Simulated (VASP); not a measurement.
KH (space group Fm-3m): computed properties

Level of theory: r2SCAN meta-GGA, VASP's PBE PAW potentials (set 64) (plane waves; VASP).

```json
{
 "space_group": "Fm-3m (225)",
 "cell": "a = b = c = 5.646 Å, α = β = γ = 90.00°",
 "volume_per_atom": "22.49 Å³/atom",
 "band gap (over mesh and band path)": "3.88 eV",
 "smallest direct gap (over mesh and band path)": "3.88 eV",
 "band_edge_character": "direct, L to L",
 "density": "1.48 g/cm³",
 "mean ε∞ (independent particles)": "2.61"
}
```

```xyz
2
Lattice="0.0000 2.8228 2.8228 2.8228 0.0000 2.8228 2.8228 2.8228 0.0000" Properties=species:S:1:pos:R:3 pbc="T T T"
K      0.0000     0.0000     0.0000
H      2.8228     2.8228     2.8228
```

The structure comes from a computed database's KH entry (Fm-3m); how it stands against other phases isn't given here. It was relaxed first. Symmetry was kept, so distortions that lower it aren't found.
